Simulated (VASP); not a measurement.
Level of theory: exact exchange on PBE orbitals, VASP's PBE PAW potentials (set 64) (plane waves; VASP).

The input files of a VASP run:

**POSCAR**
```
BN
1.7830710
  0.0000000000   1.0000000000   1.0000000000
  1.0000000000   0.0000000000   1.0000000000
  1.0000000000   1.0000000000   0.0000000000
B N
1 1
Cartesian
  0.0000000000   0.0000000000   0.0000000000
  0.5000000000   0.5000000000   0.5000000000
```

**KPOINTS**
```
Automatic
0
G
  4 4 4
0 0 0
```

**INCAR**
```
! general
SYSTEM  =BN
PREC    =Normal
ENCUT   =500   ! plane-wave cut-off (eV)
LREAL   =F   ! projection in real space or not
LASPH   =T
ISYM    =3

! electronic loop
EDIFF   =1E-8
NELM    =1
ALGO    =Eigenval

! smearing
ISMEAR  =0   ! Gaussian
SIGMA   =0.01   ! width (eV)

! functional
GGA     =PE
AGGAC   =0.0
ALDAC   =0.0
LHFCALC =T
AEXX    =1.0
PRECFOCK=Normal

! output
LWAVE   =F
LCHARG  =F
```

POTCAR, in this order: B_GW N_GW_new (PBE.64 set). Program: vasp_std. Read from the step before: WAVECAR.

What VASP printed:

### OSZICAR
```
       N       E                     dE             d eps       ncg     rms          rms(c)
EIG:   1    -0.296184948162E+02   -0.29618E+02    0.00000E+00     0   0.000E+00
   1 F= -.29618495E+02 E0= -.29618495E+02  d E =-.491009E-55
```

### OUTCAR
```
------------------------ aborting loop because EDIFF is reached ----------------------------------------
  volume of cell :       11.34
      direct lattice vectors                 reciprocal lattice vectors
     0.000000000  1.783071000  1.783071000    -0.280415082  0.280415082  0.280415082
     1.783071000  0.000000000  1.783071000     0.280415082 -0.280415082  0.280415082
     1.783071000  1.783071000  0.000000000     0.280415082  0.280415082 -0.280415082
  FREE ENERGIE OF THE ION-ELECTRON SYSTEM (eV)
  ---------------------------------------------------
  free  energy   TOTEN  =       -29.6184948162 eV

  energy  without entropy=      -29.6184948162  energy(sigma->0) =      -29.61849482

  exchange ACFDT corr.  =         0.00000000  see jH, gK, PRB 81, 115126
```
(Selected blocks of OUTCAR.)

**OUTCAR**
```
 val. band max:        5.4451211351   @ k =   0.0000   0.0000   0.0000

 cond. band min:      19.2226857318   @ k =   0.5000   0.5000   0.0000


 Fermi energy:         9.4102800290

 k-point     1 :       0.0000    0.0000    0.0000
  band No.  band energies     occupation
      1     -22.5307      2.00000
      2       5.4448      2.00000
      3       5.4451      2.00000
      4       5.4451      2.00000
      5      25.1951      0.00000
      6      25.1951      0.00000
      7      25.1951      0.00000
      8      27.6076      0.00000

 k-point     2 :       0.2500    0.0000    0.0000
  band No.  band energies     occupation
      1     -20.5500      2.00000
      2      -1.9093      2.00000
      3       3.9745      2.00000
      4       3.9747      2.00000
      5      26.2326      0.00000
      6      27.1600      0.00000
      7      27.1600      0.00000
      8      31.6769      0.00000

 k-point     3 :       0.5000    0.0000    0.0000
  band No.  band energies     occupation
      1     -16.9402      2.00000
      2      -9.1201      2.00000
      3       2.8200      2.00000
      4       2.8202      2.00000
      5      26.8549      0.00000
      6      27.4136      0.00000
      7      27.4136      0.00000
      8      33.4896      0.00000

 k-point     4 :       0.2500    0.2500    0.0000
  band No.  band energies     occupation
      1     -19.8959      2.00000
      2       0.0149      2.00000
      3       1.4576      2.00000
      4       1.4577      2.00000
      5      22.4019      0.00000
      6      28.2192      0.00000
      7      31.4125      0.00000
      8      31.4126      0.00000

 k-point     5 :       0.5000    0.2500    0.0000
  band No.  band energies     occupation
      1     -16.3136      2.00000
      2      -6.4661      2.00000
      3      -1.4863      2.00000
      4       0.5277      2.00000
      5      23.1222      0.00000
      6      30.1268      0.00000
      7      32.7072      0.00000
...
```

The energy is that of exact exchange on PBE orbitals, with no correlation energy in it.

The compound is BN in the zinc blende structure. This cell is one point of a volume scan, at 0.96 of the reference volume. The k-mesh is coarse (spacing up to 0.76 per Å, 2π included), so the numbers may not be converged in it.
